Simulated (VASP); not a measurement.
All values below come from PBEsol GGA, VASP's PBE PAW potentials (set 64) (plane waves; VASP).

The input files of a VASP run:

### POSCAR
```
Sc
1
    3.2912200000     0.0000000000     0.0000000000
   -1.6456100000     2.8502800000     0.0000000000
    0.0000000000     0.0000000000     5.3325700000
Sc
2
Direct
  0.3517750000   0.6703440000   0.2399420000
  0.6482250000   0.3296560000   0.7600580000
```

**KPOINTS**
```
Automatic mesh
0
Gamma
9 9 5
0 0 0
```

### INCAR
```
SYSTEM = Sc
PREC = Accurate
ENCUT = 300
EDIFF = 1E-6
NELM = 100
ALGO = Normal
LREAL = .FALSE.
LASPH = .TRUE.
ISMEAR = 1
SIGMA = 0.03
GGA = PS
LMAXMIX = 4
LWAVE = .FALSE.
LCHARG = .FALSE.
ISIF = 2
ISPIN = 2
LORBIT = 11
```

POTCAR, in this order: Sc_sv (PBE.64 set). Program: vasp_std. The INCAR's line for the spin-polarised start is left out here.

The run wrote:

OUTCAR:
```
 ion  position               nearest neighbor table
   1  0.352  0.670  0.240-   2 3.14   2 3.18   2 3.25   2 3.32   2 3.35   2 3.42
   2  0.648  0.330  0.760-   1 3.14   1 3.18   1 3.25   1 3.32   1 3.35   1 3.42
  LATTYP: Found a hexagonal cell.
 ALAT       =     3.2912200000
 C/A-ratio  =     1.6202411264
 Subroutine PRICEL returns:
 Original cell was already a primitive cell.
 Subroutine GETGRP returns: Found  2 space group operations
The static configuration has the point symmetry S_2 .
The dynamic configuration has the point symmetry S_2 .
The overall configuration has the point symmetry S_2 .
 Subroutine INISYM returns: Found  2 space group operations
 Subroutine IBZKPT returns following result:
 Found    203 irreducible k-points:

 Following reciprocal coordinates:
            Coordinates               Weight
  0.000000  0.000000  0.000000      1.000000
  0.111111  0.000000  0.000000      2.000000
  0.000000  0.111111  0.000000      2.000000
 -0.111111  0.111111  0.000000      2.000000
  0.222222  0.000000  0.000000      2.000000
  0.000000  0.222222  0.000000      2.000000
 -0.222222  0.222222  0.000000      2.000000
...
```

### OSZICAR
```
       N       E                     dE             d eps       ncg     rms          rms(c)
DAV:   1     0.260491343488E+03    0.26049E+03   -0.91748E+03 13624   0.970E+02
DAV:   2    -0.325606356800E+01   -0.26375E+03   -0.26067E+03 16792   0.573E+02
DAV:   3    -0.143073724527E+02   -0.11051E+02   -0.10683E+02 21688   0.117E+02
DAV:   4    -0.144495281166E+02   -0.14216E+00   -0.14016E+00 17880   0.115E+01
DAV:   5    -0.144518381098E+02   -0.23100E-02   -0.23097E-02 21928   0.149E+00    0.985E+00
DAV:   6    -0.132906752211E+02    0.11612E+01   -0.35438E+00 16544   0.209E+01    0.331E+00
DAV:   7    -0.131543912409E+02    0.13628E+00   -0.70783E-01 17808   0.892E+00    0.156E+00
DAV:   8    -0.131522071421E+02    0.21841E-02   -0.55506E-02 17680   0.203E+00    0.719E-01
DAV:   9    -0.131489626374E+02    0.32445E-02   -0.66858E-03 17640   0.665E-01    0.412E-01
DAV:  10    -0.131480791268E+02    0.88351E-03   -0.50529E-03 16000   0.637E-01    0.610E-02
DAV:  11    -0.131482570383E+02   -0.17791E-03   -0.65529E-04 20600   0.226E-01    0.380E-02
DAV:  12    -0.131483363353E+02   -0.79297E-04   -0.15178E-04 19464   0.954E-02    0.233E-02
DAV:  13    -0.131483879139E+02   -0.51579E-04   -0.68595E-05 16136   0.459E-02    0.198E-02
DAV:  14    -0.131484157290E+02   -0.27815E-04   -0.25371E-05 14520   0.297E-02    0.173E-02
DAV:  15    -0.131484599169E+02   -0.44188E-04   -0.78203E-05 17808   0.479E-02    0.138E-02
DAV:  16    -0.131484981501E+02   -0.38233E-04   -0.11295E-04 17872   0.588E-02    0.896E-03
DAV:  17    -0.131485037307E+02   -0.55806E-05   -0.66842E-06 13584   0.210E-02    0.775E-03
DAV:  18    -0.131485146004E+02   -0.10870E-04   -0.73019E-05 16112   0.480E-02    0.438E-03
DAV:  19    -0.131485149197E+02   -0.31933E-06   -0.29680E-06 12320   0.151E-02
   1 F= -.13148515E+02 E0= -.13148533E+02  d E =0.552429E-04  mag=     0.7777
```

OUTCAR:
```
------------------------ aborting loop because EDIFF is reached ----------------------------------------
  FORCE on cell =-STRESS in cart. coord.  units (eV):
  Direction    XX          YY          ZZ          XY          YZ          ZX
  --------------------------------------------------------------------------------------
  Total       -0.7897367     -0.7061658     -1.3143522     -0.1901527     -0.0090043     -0.0877139
  in kB      -25.2936729    -22.6170650    -42.0960480     -6.0902088     -0.2883906     -2.8092977
  external PRESSURE =     -30.0022620 kB  Pullay stress =       0.0000000 kB
  volume of cell :       50.02
      direct lattice vectors                 reciprocal lattice vectors
     3.291220000  0.000000000  0.000000000     0.303838698  0.175421362  0.000000000
    -1.645610000  2.850280000  0.000000000     0.000000000  0.350842724  0.000000000
     0.000000000  0.000000000  5.332570000     0.000000000  0.000000000  0.187526840
 POSITION                                       TOTAL-FORCE (eV/Angst)
 -----------------------------------------------------------------------------------
      0.05464      1.91067      1.27951        -0.163439     -0.026255      0.326788
      1.59097      0.93961      4.05306         0.163439      0.026255     -0.326788
 -----------------------------------------------------------------------------------
    total drift:                               -0.000000     -0.000000     -0.000000
  FREE ENERGIE OF THE ION-ELECTRON SYSTEM (eV)
  ---------------------------------------------------
  free  energy   TOTEN  =       -13.1485149197 eV

  energy  without entropy=      -13.1485701627  energy(sigma->0) =      -13.14853333

 total charge

# of ion       s       p       d       tot
------------------------------------------
    1        2.274   6.102   0.994   9.370
    2        2.274   6.102   0.994   9.370
--------------------------------------------------
tot          4.549  12.205   1.987  18.741

 magnetization (x)

# of ion       s       p       d       tot
------------------------------------------
    1        0.002   0.033   0.183   0.219
    2        0.002   0.033   0.183   0.219
--------------------------------------------------
tot          0.005   0.067   0.366   0.438
```
(Selected blocks of OUTCAR.)

File OUTCAR:
```
 val. band max:        3.5019282615   @ k =   0.2222   0.3333  -0.2000

 cond. band min:       3.5045452154   @ k =  -0.4444   0.4444   0.4000


 Fermi energy:         3.5019949484

 spin component 1

 k-point     1 :       0.0000    0.0000    0.0000
  band No.  band energies     occupation
      1     -45.8118      1.00000
      2     -45.7494      1.00000
      3     -24.7204      1.00000
      4     -24.3993      1.00000
      5     -24.3820      1.00000
      6     -24.3404      1.00000
      7     -24.3305      1.00000
      8     -24.3201      1.00000
      9      -1.7744      1.00000
     10       1.6052      1.00000
     11       3.6699     -0.00000
     12       4.9465      0.00000
     13       4.9781      0.00000
     14       5.0115      0.00000
     15       5.3178      0.00000
     16       5.3851      0.00000

 k-point     2 :       0.1111    0.0000    0.0000
  band No.  band energies     occupation
      1     -45.8061      1.00000
      2     -45.7466      1.00000
      3     -24.7062      1.00000
      4     -24.4178      1.00000
      5     -24.4084      1.00000
      6     -24.3729      1.00000
      7     -24.3369      1.00000
      8     -24.3241      1.00000
      9      -1.5035      1.00000
     10       1.8342      1.00000
     11       3.4908      0.79286
     12       4.5930      0.00000
     13       5.1195      0.00000
     14       5.1446      0.00000
     15       5.2954      0.00000
     16       5.4667      0.00000

 k-point     3 :       0.0000    0.1111    0.0000
  band No.  band energies     occupation
      1     -45.8059      1.00000
      2     -45.7469      1.00000
      3     -24.7048      1.00000
      4     -24.4291      1.00000
      5     -24.3968      1.00000
      6     -24.3703      1.00000
      7     -24.3402      1.00000
      8     -24.3254      1.00000
      9      -1.5026      1.00000
     10       1.8398      1.00000
     11       3.5046      0.42730
...
```

At this cut-off the stress carries a Pulay error, which pulls relaxed volumes low.  The run starts ferromagnetic, with 1 μB on each atom, and keeps a moment of 0.78 μB per cell. Real scandium is a paramagnet without ordered moments, so this moment is no property of the metal. The printed band edges are only the levels of this mesh nearest the Fermi energy: scandium is a metal and has no gap.

The structure comes from a computed database's Sc entry; how it stands against other phases isn't given here. The cell was not relaxed at this level, atoms are displaced from their ideal sites. The run is one of a series of settings (SIGMA = 0.03, KPOINTS 9×9×5 Γ-centred mesh against the base run), some of them coarse on purpose.
